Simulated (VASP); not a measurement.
All values below come from PBEsol GGA, VASP's PBE PAW potentials (set 64) (plane waves; VASP).

A VASP calculation is set up with these files.

### POSCAR
```
Al3GaP4
1.0
  0.0000000000   5.4575000000   5.4575000000
  5.4575000000   0.0000000000   5.4575000000
  2.7287500000   2.7287500000   0.0000000000
Ga P Al
1 4 3
Direct
  0.0000000000   0.0000000000   0.0000000000
  0.1250000000   0.1250000000   0.2500000000
  0.1250000000   0.6250000000   0.2500000000
  0.6250000000   0.1250000000   0.2500000000
  0.6250000000   0.6250000000   0.2500000000
  0.0000000000   0.5000000000   0.0000000000
  0.5000000000   0.0000000000   0.0000000000
  0.5000000000   0.5000000000   0.0000000000
```

File KPOINTS:
```
Automatic mesh
0
Gamma
3 3 6
0 0 0
```

### INCAR
```
SYSTEM  =  Al3GaP4
PREC  =  Accurate; ENCUT  =  400; LREAL  =  .False.
LASPH  =  .True.
EDIFF  =  1E-6; NELM  =  100; ALGO  =  Normal
LMAXMIX  =  4
ISMEAR  =  0; SIGMA  =  0.05
GGA  =  PS
IBRION  =  2; NSW  =  60; ISIF  =  3
EDIFFG  =  -0.02
LWAVE  =  .False.; LCHARG  =  .False.
```

POTCAR, in this order: Ga_d P Al (PBE.64 set). Program: vasp_std.

Task: Estimate the energy per atom (σ→0), volume per atom, band gap (on the k-mesh).

Result: 
```json
{
  "energy per atom (σ→0)": "-5.355 eV/atom",
  "band gap (on the k-mesh)": "1.45 eV",
  "volume_per_atom": "20.39 Å³/atom"
}
```

### OSZICAR
```
...
       N       E                     dE             d eps       ncg     rms          rms(c)
DAV:   1    -0.428439063790E+02   -0.77470E-03   -0.10706E-02  1214   0.124E+00    0.146E-01
DAV:   2    -0.428434160503E+02    0.49033E-03   -0.12711E-03  1190   0.546E-01    0.664E-02
DAV:   3    -0.428432988493E+02    0.11720E-03   -0.26010E-04  1238   0.180E-01    0.167E-02
DAV:   4    -0.428432898782E+02    0.89711E-05   -0.26645E-05  1016   0.510E-02    0.882E-03
DAV:   5    -0.428432886437E+02    0.12345E-05   -0.14507E-06   592   0.128E-02    0.295E-03
DAV:   6    -0.428432889649E+02   -0.32120E-06   -0.78762E-07   468   0.868E-03
   3 F= -.42843289E+02 E0= -.42843289E+02  d E =-.579851E-03
```

The structure was generated: Al3GaP4 was put into an ordered model structure (Amm2), which need not be its known phase. This run relaxes it. Symmetry was kept, so distortions that lower it aren't found. The start has ideal, unrelaxed zinc-blende positions.
